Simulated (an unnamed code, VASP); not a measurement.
# HgF2 (1T-HgF2, 1 layer) in two plane-wave programs, part 2 of 2

Aim: how closely do two programs agree when they are given the same cell, functional and k mesh? Of the first pair: The structure shown is the start of the unnamed-code relaxation below; VASP solves that cell, so the two are compared at the walk's first step.

VASP 6.6.1 and the unnamed code.

So far: Starting point; the unnamed code: relaxation, PBE.

## (3) VASP: single point, PBE, start cell, pair 1

Level of this step: VASP Kohn-Sham DFT of a periodic cell, PBE, VASP PAW PBE potentials, recommended; plane waves and PAW (F, Hg) (VASP).

The same cell, functional, mesh and smearing now go to VASP, with its own data sets.

Lines of VASP's logs that name or quote its potential files are left out.

The input, INCAR:

```
SYSTEM = HgF2
PREC = Accurate
ENCUT = 520
EDIFF = 1E-7
ISMEAR = -1
SIGMA = 0.05
LREAL = .False.
LASPH = .True.
NELM = 80
ALGO = Normal
ISIF = 2
LWAVE = .False.
LCHARG = .True.
LDIPOL = .True.
IDIPOL = 3
DIPOL = 0.5 0.5 0.500
GGA = PE
LELF = .True.
LVHAR = .True.
LVACPOTAV = .True.
NBANDS = 20
```

The input, POSCAR:

```
HgF2
1.0
    2.5681640000      0.0000000000      0.0000000000
   -1.2840820000      2.2240952651      0.0000000000
    0.0000000000      0.0000000000     19.1925758578
F Hg
2 1
Direct
    0.6666666667      0.3333333333      0.4428795834
    0.3333333333      0.6666666667      0.5571204166
    0.0000000000      0.0000000000      0.5000000000
```

The input, KPOINTS:

```
regular mesh
0
Gamma
  12 12 1
  0 0 0
```

Potentials, in the order of the species: F and Hg (PBE family, release 64).

The run is started by

```
mpirun -np 1 vasp_std > vasp.out
```

Numbers of over 12 decimals in the logs are rounded to 6 here.

The log of the run:

```text
[banner, memory and clock lines left out]
POSCAR found type information on POSCAR F Hg
 POSCAR found :  2 types and       3 ions
 LDA part: xc-table for (Slater+PW92), standard interpolation
 POSCAR, INCAR and KPOINTS ok, starting setup
 FFT: planning ... GRIDC
 FFT: planning ... GRID_SOFT
 FFT: planning ... GRID
 WAVECAR not read
 entering main loop
N       E                     dE             d eps       ncg     rms          rms(c)
DAV:   1     0.268564826706E+03    0.26856E+03   -0.12846E+04   768   0.111E+03
DAV:   2     0.230638538834E+02   -0.24550E+03   -0.23288E+03   956   0.312E+02
DAV:   3     0.598799953604E+01   -0.17076E+02   -0.17010E+02   952   0.936E+01
DAV:   4     0.583051574727E+01   -0.15748E+00   -0.15746E+00   868   0.961E+00
DAV:   5     0.582921152663E+01   -0.13042E-02   -0.13042E-02   904   0.767E-01    0.864E+01
DAV:   6     0.815121635146E+01    0.23220E+01   -0.60054E+00   916   0.305E+01    0.564E+01
DAV:   7     0.814878929734E+01   -0.24271E-02   -0.30483E+00   828   0.162E+01    0.384E+00
DAV:   8     0.827306661766E+01    0.12428E+00   -0.38571E-01   908   0.515E+00    0.131E+00
DAV:   9     0.827731607372E+01    0.42495E-02   -0.27186E-02   924   0.208E+00    0.987E-01
DAV:  10     0.827714382116E+01   -0.17225E-03   -0.25012E-03   856   0.713E-01    0.796E-01
DAV:  11     0.827700254453E+01   -0.14128E-03   -0.31712E-04   888   0.232E-01    0.484E-02
DAV:  12     0.827691089669E+01   -0.91648E-04   -0.16026E-04   848   0.104E-01    0.677E-02
DAV:  13     0.827672347158E+01   -0.18743E-03   -0.13046E-04   872   0.735E-02    0.435E-02
DAV:  14     0.827665156715E+01   -0.71904E-04   -0.34313E-05   892   0.367E-02    0.224E-02
DAV:  15     0.827661509268E+01   -0.36474E-04   -0.15510E-05   840   0.240E-02    0.781E-03
DAV:  16     0.827661025643E+01   -0.48363E-05   -0.28941E-06   868   0.159E-02    0.884E-03
DAV:  17     0.827660688374E+01   -0.33727E-05   -0.13691E-06   808   0.943E-03    0.134E-03
DAV:  18     0.827660754582E+01    0.66209E-06   -0.21002E-07   704   0.323E-03    0.337E-03
DAV:  19     0.827660766195E+01    0.11613E-06   -0.12415E-07   660   0.200E-03    0.127E-03
DAV:  20     0.827660743221E+01   -0.22974E-06   -0.38892E-08   660   0.161E-03    0.780E-04
DAV:  21     0.827660654670E+01   -0.88551E-06   -0.34120E-08   656   0.129E-03    0.649E-04
DAV:  22     0.827660630767E+01   -0.23903E-06   -0.20725E-08   676   0.888E-04    0.407E-04
DAV:  23     0.827660621995E+01   -0.87720E-07   -0.10236E-09   676   0.243E-04
   1 F= 0.82766062E+01 E0= 0.82766063E+01  d E =-.211571E-06
[... lines that VASP prints between these steps are left out, but for these:]
|                                                                             |
|           W    W    AA    RRRRR   N    N  II  N    N   GGGG   !!!           |
|           W    W   A  A   R    R  NN   N  II  NN   N  G    G  !!!           |
|           W    W  A    A  R    R  N N  N  II  N N  N  G       !!!           |
|           W WW W  AAAAAA  RRRRR   N  N N  II  N  N N  G  GGG   !            |
|           WW  WW  A    A  R   R   N   NN  II  N   NN  G    G                |
|           W    W  A    A  R    R  N    N  II  N    N   GGGG   !!!           |
|                                                                             |
|     Did not find any points to average over, which means that no vacuum     |
|     field-free region was found. Please increase the size of  your cell     |
|     in the dimension of the dipole correction to obtain accurate            |
|     workfunction values.                                                    |
|                                                                             |
```

OUTCAR, selected parts (step 3):

```text
 ion  position               nearest neighbor table
   1  0.667  0.333  0.443-   3 1.84   3 1.84   3 1.84
   2  0.333  0.667  0.557-   3 1.84   3 1.84   3 1.84
   3  0.000  0.000  0.500-   1 1.84   2 1.84   1 1.84   2 1.84   1 1.84   2 1.84

----------------------------------------------------------------------------------------

  volume of cell :     109.6249

  direct lattice vectors                    reciprocal lattice vectors
     2.568164000  0.000000000  0.000000000     0.389383233  0.224810514  0.000000000
    -1.284082000  2.224095265  0.000000000     0.000000000  0.449621028  0.000000000
     0.000000000  0.000000000 19.192575858     0.000000000  0.000000000  0.052103480

 Following reciprocal coordinates:
            Coordinates               Weight
  0.000000  0.000000  0.000000      1.000000
  0.083333  0.000000  0.000000      6.000000
  0.166667  0.000000  0.000000      6.000000
  0.250000 -0.000000  0.000000      6.000000
  0.333333  0.000000  0.000000      6.000000
  0.416667 -0.000000  0.000000      6.000000
  0.500000 -0.000000  0.000000      3.000000
  0.083333  0.083333  0.000000      6.000000
  0.166667  0.083333  0.000000     12.000000
  0.250000  0.083333  0.000000     12.000000
  0.333333  0.083333  0.000000     12.000000
  0.416667  0.083333  0.000000     12.000000
  0.166667  0.166667  0.000000      6.000000
  0.250000  0.166667  0.000000     12.000000
  0.333333  0.166667  0.000000     12.000000
  0.416667  0.166667  0.000000      6.000000
  0.250000  0.250000  0.000000      6.000000
  0.333333  0.250000  0.000000     12.000000
  0.333333  0.333333  0.000000      2.000000
   k-points           NKPTS =     19   k-points in BZ     NKDIM =     19   number of bands    NBANDS=     20
   number of dos      NEDOS =    301   number of ions     NIONS =      3
   total plane-waves  NPLWV =  57600
   dimension x,y,z NGX =    20 NGY =   20 NGZ =  144
   dimension x,y,z NGXF=    40 NGYF=   40 NGZF=  288
[...]
19       6.7950      0.00000
     20       7.4663      0.00000

 k-point    10 :       0.2500    0.0833    0.0000
  band No.  band energies     occupation
      1     -29.9831      2.00000
      2     -29.5139      2.00000
      3     -15.2851      2.00000
      4     -14.0000      2.00000
      5     -13.5791      2.00000
      6     -13.0403      2.00000
      7     -11.3148      2.00000
      8      -9.5849      2.00000
      9      -8.7685      2.00000
     10      -7.2419      2.00000
     11      -6.3445      2.00000
     12      -3.3223      2.00000
     13      -2.8356      2.00000
     14       2.7383      0.00000
     15       4.9469      0.00000
     16       5.1315      0.00000
     17       5.9644      0.00000
     18       6.6350      0.00000
     19       7.9295      0.00000
     20       8.7618      0.00000

 k-point    11 :       0.3333    0.0833    0.0000
  band No.  band energies     occupation
      1     -29.9708      2.00000
      2     -29.2258      2.00000
      3     -15.7710      2.00000
      4     -14.1678      2.00000
      5     -13.4801      2.00000
      6     -12.4758      2.00000
      7     -10.9594      2.00000
      8     -10.1137      2.00000
      9      -8.7801      2.00000
     10      -7.1507      2.00000
     11      -6.2551      2.00000
     12      -2.8364      2.00000
     13      -2.5516      2.00000
     14       3.8385      0.00000
     15       6.3834      0.00000
     16       6.6338      0.00000
     17       7.5767      0.00000
     18       8.1431      0.00000
     19       9.2869      0.00000
     20       9.6009      0.00000

 k-point    12 :       0.4167    0.0833    0.0000
  band No.  band energies     occupation
      1     -30.0301      2.00000
      2     -28.9816      2.00000
      3     -16.2019      2.00000
      4     -14.0087      2.00000
      5     -13.6219      2.00000
      6     -12.1066      2.00000
      7     -10.7210      2.00000
      8     -10.1966      2.00000
      9      -8.8355      2.00000
     10      -7.1703      2.00000
     11      -6.1977      2.00000
     12      -2.5217      2.00000
     13      -2.3157      2.00000
     14       4.6381      0.00000
     15       7.1644      0.00000
     16       8.4446      0.00000
     17       8.6988      0.00000
     18       9.6102      0.00000
     19      10.1334      0.00000
     20      10.6490      0.00000

------------------------ aborting loop because EDIFF is reached ----------------------------------------

  FORCE on cell =-STRESS in cart. coord.  units (eV):
  Direction    XX          YY          ZZ          XY          YZ          ZX
  --------------------------------------------------------------------------------------
  augment    67.08438    67.08447    70.81814     0.00008     0.00000    -0.00000
  -------------------------------------------------------------------------------------
  Total       60.3834909     60.3834909     48.0150499      0.0000000     -0.0000000      0.0000000
  in kB      882.5095107    882.5095107    701.7437630      0.0000000     -0.0000000      0.0000000
  external PRESSURE =     822.2542615 kB  Pullay stress =       0.0000000 kB

 VOLUME and BASIS-vectors are now :
 -----------------------------------------------------------------------------
  energy-cutoff  :      520.00
  volume of cell :      109.62
      direct lattice vectors                 reciprocal lattice vectors
     2.568164000  0.000000000  0.000000000     0.389383233  0.224810514  0.000000000
    -1.284082000  2.224095265  0.000000000     0.000000000  0.449621028  0.000000000
     0.000000000  0.000000000 19.192575858     0.000000000  0.000000000  0.052103480

 POSITION                                       TOTAL-FORCE (eV/Angst)
 -----------------------------------------------------------------------------------
      1.28408      0.74137      8.50000        -0.000000     -0.000000    -21.968005
     -0.00000      1.48273     10.69258        -0.000000      0.000000     21.968005
      0.00000      0.00000      9.59629         0.000000      0.000000      0.000000
 -----------------------------------------------------------------------------------
    total drift:                               -0.000000      0.000000      0.000000

  FREE ENERGIE OF THE ION-ELECTRON SYSTEM (eV)
  ---------------------------------------------------
  free  energy   TOTEN  =         8.2766062199 eV

  energy  without entropy=        8.2766064315  energy(sigma->0) =        8.27660633

 vacuum level on the upper side and lower side of the slab         2.830         2.830

[... 7 further parts left out ...]
```

## (4) Side by side

Known differences besides the potentials themselves: the data sets hold 34 valence electrons in the unnamed code (on its default PAW (the set named soft_2) files) and 26 in VASP; the cutoff is 420 eV in the unnamed code and 520 eV in VASP. Total energies have different zeros and are not compared.

Forces (eV/Å; atoms numbered as in POSCAR):

| atom | unnamed code x, y, z | VASP x, y, z |
| --- | --- | --- |
| F1 | 0.000, 0.000, -20.482 | 0.000, 0.000, -21.968 |
| F2 | 0.000, 0.000, 20.482 | 0.000, 0.000, 21.968 |
| Hg3 | 0.000, 0.000, 0.000 | 0.000, 0.000, 0.000 |

The forces differ by 700 meV/Å r.m.s., which is 6.8 % of the r.m.s. force of 10.356 eV/Å (both taken over all components). Where the cell holds vacuum, a pressure given here is an average over it and none of the material.

## (5) the unnamed code: relaxation, PBE

This run makes the geometry at which the two programs are then compared.

The structure compared here is the end of the unnamed-code relaxation.

This is the run of step 2 again, met here at its other cell.

## (6) VASP: single point, PBE, cell relaxed in part, pair 2

The same cell, functional, mesh and smearing now go to VASP, with its own data sets.

The input, INCAR:

```
PREC = Accurate ; ENCUT = 520
EDIFF = 1E-7 ; ISMEAR = -1
SIGMA = 0.05 ; LREAL = False
LASPH = True ; NELM = 100
ALGO = Normal ; ISIF = 2
LWAVE = False ; LCHARG = False
LDIPOL = True ; IDIPOL = 3
DIPOL = 0.5 0.5 0.500 ; GGA = PE
NBANDS = 20
```

The input, POSCAR:

```
HgF2
1.0
    3.6880317683      0.0000000000      0.0000000000
   -1.8440158842      3.1939292013      0.0000000000
    0.0000000000      0.0000000000     19.1925758578
F Hg
2 1
Direct
    0.6666666667      0.3333333333      0.4479192506
    0.3333333333      0.6666666667      0.5520807889
    0.0000000000      0.0000000000      0.4999999605
```

The input, KPOINTS:

```
regular mesh
0
Gamma
  12 12 1
```

The run is started by

```
mpirun -np 1 vasp_std > vasp.out
```

The log of the run:

```text
[... set-up lines as in an earlier step ...]
 entering main loop
N       E                     dE             d eps       ncg     rms          rms(c)
DAV:   1     0.249992525088E+03    0.24999E+03   -0.10467E+04   768   0.999E+02
DAV:   2     0.172744245225E+02   -0.23272E+03   -0.22120E+03  1032   0.261E+02
DAV:   3    -0.945607056540E+01   -0.26730E+02   -0.26582E+02   868   0.104E+02
DAV:   4    -0.978651213888E+01   -0.33044E+00   -0.33029E+00   848   0.130E+01
[...]
DAV:  22    -0.781472094678E+01   -0.91521E-06   -0.31728E-08   684   0.136E-03    0.417E-04
DAV:  23    -0.781472109489E+01   -0.14811E-06   -0.21557E-09   712   0.529E-04    0.389E-04
DAV:  24    -0.781472118569E+01   -0.90810E-07   -0.34495E-09   664   0.670E-04
   1 F= -.78147212E+01 E0= -.78147212E+01  d E =-.121596E-08
```

Parts of OUTCAR (step 6):

```text
 POSITION                                       TOTAL-FORCE (eV/Angst)
 -----------------------------------------------------------------------------------
      1.84402      1.06464      8.59672         0.000000     -0.000000     -0.055099
     -0.00000      2.12929     10.59585        -0.000000      0.000000      0.055099
      0.00000      0.00000      9.59629         0.000000      0.000000      0.000000
 -----------------------------------------------------------------------------------
    total drift:                               -0.000000     -0.000000     -0.000991

  FREE ENERGIE OF THE ION-ELECTRON SYSTEM (eV)
  ---------------------------------------------------
  free  energy   TOTEN  =        -7.8147211857 eV

  energy  without entropy=       -7.8147211845  energy(sigma->0) =       -7.81472119
```

## (7) Side by side

What differs besides the data sets and the points named for the pairs above, as far as they apply: the data sets hold 34 valence electrons in the unnamed code (on its default PAW (the set named soft_2) files) and 26 in VASP; the unnamed code's pressure holds a Pulay correction, VASP's none. Total energies have different zeros and are not compared.

Both answers:

| quantity | unnamed code | VASP | difference |
| --- | --- | --- | --- |
| pressure (GPa) | 0.01 | 0.11 | -0.09 |
| gap on the k mesh (eV) | 1.849 | 1.824 | +0.025 |

Forces (eV/Å; atoms numbered as in POSCAR):

| atom | unnamed code x, y, z | VASP x, y, z |
| --- | --- | --- |
| F1 | 0.000, 0.000, 0.000 | 0.000, 0.000, -0.055 |
| F2 | 0.000, 0.000, 0.000 | 0.000, 0.000, 0.055 |
| Hg3 | 0.000, 0.000, 0.000 | 0.000, 0.000, 0.000 |

The forces differ by 26 meV/Å r.m.s., where the r.m.s. force is 0.000 eV/Å in the unnamed code and 0.026 eV/Å in VASP: the atoms lie near their places of rest in the unnamed code, so a percentage would say little (all taken over all components). A gap on the mesh is an upper bound, since the band edges may lie between its points; neither run holds spin-orbit coupling, which can move the band edges of a compound of Hg. Where the cell holds vacuum, a pressure given here is an average over it and none of the material.

## (8) Results

```yaml
r_m_s_force_difference_single_point_pbe_start_cell_pair_1: 6.8 % of the r.m.s. force
r_m_s_force_difference_single_point_pbe_cell_relaxed_in_part_pair_2: 26 meV/Å
```

**Reading.** The r.m.s. force difference is 6.8 % of the r.m.s. force (single point, PBE, start cell, pair 1), beyond the 3 % picked in this series as the mark of a large difference. The data sets hold unlike numbers of valence electrons (34 in the unnamed code and 26 in VASP), so part of the differences may come from the potentials. What causes the difference of the single point, PBE, start cell, pair 1 pair stays open here. What causes the difference of the single point, PBE, cell relaxed in part, pair 2 pair stays open here. Such differences can come from data sets, numerical settings and the points named under the comparisons, not from the functional's error against experiment.

[Lines on the potential files, build, host, timing and source positions are cut from VASP's logs without a mark.]

[Logs are printed without paths, hosts, clocks, repeated set-up lines and the standing remarks that a program may print on its own settings, such as how far it seeks lower states.]

[Hosts, paths, dates, database ids (printed as entryN), source tags and the programs' standing remarks are cut or masked in the printed files.]

[VASP runs that did not converge can be left out without a line of their own.]
